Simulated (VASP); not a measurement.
# LuAg4 (P1) in VASP: a series of runs

Runs on LuAg4. Level: PBE. Tasks: single point.

Program: VASP 6.6.1. These are calculated values, not measurements. Logs are shortened: lines on timing, memory, paths and dates and some standing lists are left out, and cuts for length are marked.

## 1. The cell of the first run

The typed cell holds 5 atoms: a = 4.140 Å, b = 5.117 Å, c = 5.211 Å, α = 99.17°, β = 112.01°, γ = 65.62°.

## 2. Single point, PBE

INCAR

```
SYSTEM = LuAg4
ALGO     = Normal         ! electronic algorithm
EDIFF    = 1E-6           ! SCF threshold, eV
ENCUT    = 520            ! plane-wave cutoff, eV
GGA      = PE             ! functional
ISIF     = 2              ! what is computed and relaxed
ISMEAR   = -1             ! smearing method
LASPH    = .True.         ! aspherical terms in the spheres
LCHARG   = .False.        ! write CHGCAR
LREAL    = .False.        ! projectors in reciprocal space
LWAVE    = .False.        ! write WAVECAR
NBANDS   = 42             ! bands
NELM     = 100            ! most SCF steps
PREC     = Accurate       ! precision mode
SIGMA    = 0.1            ! smearing width, eV
```

KPOINTS

```
k-points
0
Gamma
  4 3 3
  0 0 0
```

POSCAR

```
LuAg4
1.0
    0.0493410000      0.0225210000      4.1391710000
    3.3112590000     -3.2929170000      2.0910950000
    3.3834060000      3.4144050000     -2.0119530000
Ag Lu
4 1
Direct
    0.3938578498      0.7665441107      0.5835183760
    0.2639670006      0.3763930286      0.7659086142
    0.6468586865      0.1647655700      0.4111607856
    0.9094692912      0.5363417412      0.2246595467
    0.9669115232      0.9614518774      0.9498364773
```

Potentials or basis: VASP PAW PBE potentials, release 64 (Ag, Lu).

The run is started by

```sh
cat potpaw_PBE.64/Ag/POTCAR potpaw_PBE.64/Lu/POTCAR > POTCAR
mpirun -np 1 vasp_std > vasp.out
```

OUTCAR:

```text
SYSTEM = LuAg4
   EDIFF = 1E-6
   ENCUT = 520
   GGA = PE
   ISIF = 2
   ISMEAR = -1
   LASPH = .True.
   LREAL = .False.
   NELM = 100
   PREC = Accurate

 ion  position               nearest neighbor table
   1  0.394  0.767  0.584-   2 2.66   4 2.71   3 2.80   5 2.87   5 2.87   3 2.92   2 3.00   3 3.02
                             4 3.11   2 3.16   5 3.20   4 3.31
   2  0.264  0.376  0.766-   1 2.66   3 2.69   5 2.71   4 2.72   5 2.88   1 3.00   3 3.04   4 3.09
                             4 3.15   1 3.16   5 3.26   3 3.28
   3  0.647  0.165  0.411-   2 2.69   4 2.73   5 2.78   1 2.80   1 2.92   4 2.97   5 3.01   1 3.02
                             2 3.04   4 3.06   2 3.28   5 3.37
   4  0.909  0.536  0.225-   1 2.71   2 2.72   3 2.73   5 2.92   3 2.97   5 3.02   3 3.06   2 3.09
                             1 3.11   2 3.15   1 3.31   5 3.44
   5  0.967  0.961  0.950-   2 2.71   3 2.78   1 2.87   1 2.87   2 2.88   4 2.92   3 3.01   4 3.02
                             1 3.20   2 3.26   3 3.37   4 3.44

  LATTYP: Found a triclinic cell.
 ALAT       =     5.0820127383
 B/A-ratio  =     2.1111935599
 C/A-ratio  =     2.1357362087
 COS(alpha) =     0.0013636556
 COS(beta)  =     0.4552148053
 COS(gamma) =     0.8769647428

  Lattice vectors:

 A1 = (  -3.2619180000,   3.3154380000,   2.0480760000)
 A2 = (  -3.1404300000,  10.0452810000,   2.0841990000)
 A3 = ( -10.0780710000,  -3.5358930000,   1.9328110000)

Analysis of symmetry for initial positions (statically):
=====================================================================
 Subroutine PRICEL returns:
 Original cell was already a primitive cell.

 Routine SETGRP: Setting up the symmetry group for a
 triclinic supercell.

 Subroutine GETGRP returns: Found  1 space group operations
 (whereof  1 operations were pure point group operations)
 out of a pool of  2 trial point group operations.

The static configuration has the point symmetry C_1 .

Analysis of symmetry for dynamics (positions and initial velocities):
=====================================================================
 Subroutine PRICEL returns:
 Original cell was already a primitive cell.

 Routine SETGRP: Setting up the symmetry group for a
 triclinic supercell.

 Subroutine GETGRP returns: Found  1 space group operations
 (whereof  1 operations were pure point group operations)
 out of a pool of  2 trial point group operations.

The dynamic configuration has the point symmetry C_1 .

 Subroutine INISYM returns: Found  1 space group operations
 (whereof  1 operations are pure point group operations),
[... 97 lines left out ...]
   LREAL  =      F    real-space projection
   EDIFFG = 0.1E-04   stopping-criterion for IOM
   NSW    =      0    number of steps for IOM
   IBRION =     -1    ionic relax: 0-MD 1-quasi-New 2-CG
   NFREE  =      0    steps in history (QN), initial steepest desc. (CG)
   ISIF   =      2    stress and relaxation
   ISYM   =      2    0-nonsym 1-usesym 2-fastsym
   POTIM  = 0.5000    time-step for ionic-motion
   TEBEG  =    0.0;   TEEND  =   0.0 temperature during run
   PSTRESS=    0.0 pullay stress
   NELECT =      69.0000    total number of electrons
   NUPDOWN=      -1.0000    fix difference up-down
   EMIN   =  10.00;   EMAX   =-10.00  energy-range for DOS
   EFERMI =   0.00;   METHOD = LEGACY
   ISMEAR =    -1;   SIGMA  =   0.10  broadening in eV -4-tet -1-fermi 0-gaus
   EFERMI_NEDOS =   21; number of points for ismear=-14 and -15
   IALGO  =     38    algorithm
   IMIX   =      4    mixing-type and parameters
     AMIX     =   0.40;   BMIX     =  1.00
     AMIX_MAG =   1.60;   BMIX_MAG =  1.00
  volume/ion in A,a.u.               =      18.64       125.78
  Fermi-wavevector in a.u.,A,eV,Ry     =   1.481007  2.798698 29.842784  2.193383
  Thomas-Fermi vector in A             =   2.594971
   LORBIT       =      0    0 simple, 1 ext, 2 COOP (PROOUT), +10 PAW based schemes
   GGA     = PE    functional components
   LHFCALC =     F    Hartree Fock is set to
   AEXX    =    0.0000 exact exchange contribution
   IVDW    =     0    specifies the selected vdW correction
   LEPSILON=     F    determine dielectric tensor
   LRPA    =     F    only Hartree local field effects (RPA)
 non-spin polarized calculation
  energy-cutoff  :      520.00
  volume of cell :       93.20
 maximum number of plane-waves:      2531
 NGX is ok and might be reduce to    32
   NGX = 15   NGY = 19   NGZ = 19

 number of electron      69.0000004 magnetization

 Free energy of the ion-electron system (eV)
  ---------------------------------------------------
  ext. energy  EPLUGINS =         0.00000000
  ---------------------------------------------------
  free energy    TOTEN  =       -15.56899067 eV

  energy without entropy =      -15.51112956  energy(sigma->0) =      -15.54006011

 E-fermi :   7.2343     XC(G=0): -11.9828

 val. band max:        7.1003966486   @ k =  -0.0000   0.3333   0.3333
 cond. band min:       7.2565174240   @ k =   0.0000   0.3333   0.0000
 fundamental gap:      0.1561207754
 Fermi energy:         7.2343035251

 k-point     1 :       0.0000    0.0000    0.0000
  band No.  band energies     occupation
      1     -49.2997      2.00000
      2     -20.0418      2.00000
      3     -20.0196      2.00000
      4     -19.9502      2.00000
      5      -0.5255      2.00000
      6       0.9681      2.00000
[... 844 lines left out ...]
     41      12.1160      0.00000
     42      13.1473      0.00000

------------------------ aborting loop because EDIFF is reached ----------------------------------------

  FORCE on cell =-STRESS in cart. coord.  units (eV):
  Direction    XX          YY          ZZ          XY          YZ          ZX
  --------------------------------------------------------------------------------------
  -------------------------------------------------------------------------------------
  Total        4.3265548      5.4955578      4.5355481     -0.4557368      0.4617016     -1.0614620
  in kB       74.3790864     94.4757620     77.9719517     -7.8347057      7.9372485    -18.2479085
  external PRESSURE =      82.2756000 kB  Pullay stress =       0.0000000 kB

 VOLUME and BASIS-vectors are now :
 -----------------------------------------------------------------------------
  energy-cutoff  :      520.00
  volume of cell :       93.20
      direct lattice vectors                 reciprocal lattice vectors
     0.049341000  0.022521000  4.139171000    -0.005522184  0.147398737  0.240858110
     3.311259000 -3.292917000  2.091095000     0.152130612 -0.151332844 -0.000990080
     3.383406000  3.414405000 -2.011953000     0.146754074  0.145956305 -0.002543523

 POSITION                                       TOTAL-FORCE (eV/Angst)
 -----------------------------------------------------------------------------------
      4.53194     -0.52293      2.05915         0.004151     -0.429317      1.167738
      3.85074      1.38164      0.33871         0.499962      0.764914     -1.714194
      1.96862      0.87588      2.19476        -0.984390     -0.729177      0.354407
      2.58096     -0.97857      4.43399        -0.593102     -1.044677     -1.085008
      6.44501      0.09892      4.10167         1.073379      1.438257      1.277057
 -----------------------------------------------------------------------------------
    total drift:                               -0.000337      0.000329      0.000242

  FREE ENERGIE OF THE ION-ELECTRON SYSTEM (eV)
  ---------------------------------------------------
  free  energy   TOTEN  =       -15.5689906720 eV

  energy  without entropy=      -15.5111295573  energy(sigma->0) =      -15.54006011
```

OSZICAR:

```text
N       E                     dE             d eps       ncg     rms          rms(c)
DAV:   1     0.497999492620E+03    0.49800E+03   -0.30389E+04  2304   0.456E+03
DAV:   2     0.394154306579E+02   -0.45858E+03   -0.43733E+03  1862   0.673E+02
DAV:   3    -0.144491876211E+02   -0.53865E+02   -0.52295E+02  1862   0.142E+02
DAV:   4    -0.173794173104E+02   -0.29302E+01   -0.28995E+01  2160   0.325E+01
DAV:   5    -0.175032330396E+02   -0.12382E+00   -0.12358E+00  2124   0.554E+00    0.118E+01
DAV:   6    -0.156543971461E+02    0.18488E+01   -0.77854E+00  2390   0.580E+01    0.758E+00
DAV:   7    -0.156006706744E+02    0.53726E-01   -0.77162E-01  2418   0.321E+01    0.415E+00
DAV:   8    -0.155705667242E+02    0.30104E-01   -0.17447E-01  2678   0.136E+01    0.538E-01
DAV:   9    -0.155682419612E+02    0.23248E-02   -0.49770E-02  2438   0.924E+00    0.275E-01
DAV:  10    -0.155689684705E+02   -0.72651E-03   -0.69551E-03  1974   0.534E-01    0.827E-02
DAV:  11    -0.155689999366E+02   -0.31466E-04   -0.26640E-04  2502   0.313E-01    0.260E-02
DAV:  12    -0.155689891461E+02    0.10791E-04   -0.52697E-05  2432   0.195E-01    0.700E-03
DAV:  13    -0.155689908404E+02   -0.16943E-05   -0.48790E-06  1644   0.192E-02    0.307E-03
DAV:  14    -0.155689906720E+02    0.16845E-06   -0.32774E-07   874   0.111E-02
   1 F= -.15568991E+02 E0= -.15540060E+02  d E =-.578611E-01
```

stdout:

```text
POSCAR found type information on POSCAR AgLu
 POSCAR found :  2 types and       5 ions
 scaLAPACK will be used
 LDA part: xc-table for (Slater+PW92), standard interpolation
 POSCAR, INCAR and KPOINTS ok, starting setup
 FFT: planning ... GRIDC
 FFT: planning ... GRID_SOFT
 FFT: planning ... GRID
 WAVECAR not read
 entering main loop
```

It took 51 s on 1 thread of AMD EPYC 9R45 (Zen 5), shared host; peak memory 0.22 GiB.

What came out:

```yaml
Free_energy: -15.5690 eV
Pressure: 8.2 GPa
Largest_force: 2.203 eV/Å
Band_gap_on_the_k_mesh: zero (an odd number of electrons rules out a gap without spin polarisation)
```

Forces on the atoms (eV/Å):
```
Ag   0.004 -0.429  1.168
Ag   0.500  0.765 -1.714
Ag  -0.984 -0.729  0.354
Ag  -0.593 -1.045 -1.085
Lu   1.073  1.438  1.277
```

Caveat: the k points lie up to 0.45 Å⁻¹ apart, too coarse for converged energies and pressures of a metal; spin-orbit coupling is left out, which moves the levels of the heavy elements; forces of over 1 eV/Å act on the atoms, so gaps and moduli don't describe the material at rest.

## 3. Single point, PBE

INCAR

```
SYSTEM = LuAg4
PREC = Accurate ; ENCUT = 520
EDIFF = 1E-6 ; ISMEAR = -1
SIGMA = 0.1 ; LREAL = .False.
LASPH = .True. ; NELM = 100
ALGO = Normal ; ISIF = 2
LWAVE = .False. ; LCHARG = .False.
GGA = PE ; NBANDS = 42
```

KPOINTS

```
regular mesh
0
Gamma
  4 3 3
  0 0 0
```

POSCAR

```
LuAg4
1.0
    0.0493410000      0.0225210000      4.1391710000
    3.3112590000     -3.2929170000      2.0910950000
    3.3834060000      3.4144050000     -2.0119530000
Ag Lu
4 1
Direct
    0.4261404318      0.7635007804      0.5809095847
    0.2668293956      0.3505876983      0.7696450558
    0.6594493167      0.1573217178      0.4011336970
    0.8573746004      0.5479750015      0.2006239051
    0.9695990113      0.9766544318      0.9701411058
```

Potentials or basis: VASP PAW PBE potentials, release 64 (Ag, Lu).

The run is started by

```sh
cat potpaw_PBE.64/Ag/POTCAR potpaw_PBE.64/Lu/POTCAR > POTCAR
mpirun -np 1 vasp_std > vasp.out
```

It took 50 s on 1 thread of AMD EPYC 9R45 (Zen 5), shared host; peak memory 0.22 GiB.

Results (log left out):

- Free energy: -15.9557 eV
- Pressure: 5.5 GPa
- Largest force: 2.426 eV/Å
- Band gap on the k mesh: zero (an odd number of electrons rules out a gap without spin polarisation)

Forces in eV/Å, atoms in the order of the input:
```
Ag  -0.338  0.114 -0.002
Ag   0.763 -0.685 -1.343
Ag  -0.203 -0.498 -0.364
Ag   0.084 -0.380 -0.213
Lu  -0.307  1.449  1.922
```

Stress tensor (GPa, compression positive):
```
 4.87 -1.38 -2.10
-1.38  5.73  0.97
-2.10  0.97  5.92
```

Levels at points of the mesh, in eV from the Fermi level:
| k point | band 33 | band 34 | band 35 | band 36 | band 37 | band 38 |
| --- | --- | --- | --- | --- | --- | --- |
| (0.00, 0.00, 0.00) | -1.46 | 0.28 | 1.46 | 2.02 | 2.18 | 2.51 |
| (0.50, 0.00, 0.00) | -2.45 | -0.89 | -0.28 | 1.16 | 1.45 | 1.55 |

Caveat: the k points lie up to 0.45 Å⁻¹ apart, too coarse for converged energies and pressures of a metal; spin-orbit coupling is left out, which moves the levels of the heavy elements; forces of over 1 eV/Å act on the atoms, so gaps and moduli don't describe the material at rest.

The gap in the log of VASP goes by the Fermi energy; the results here count the filled bands.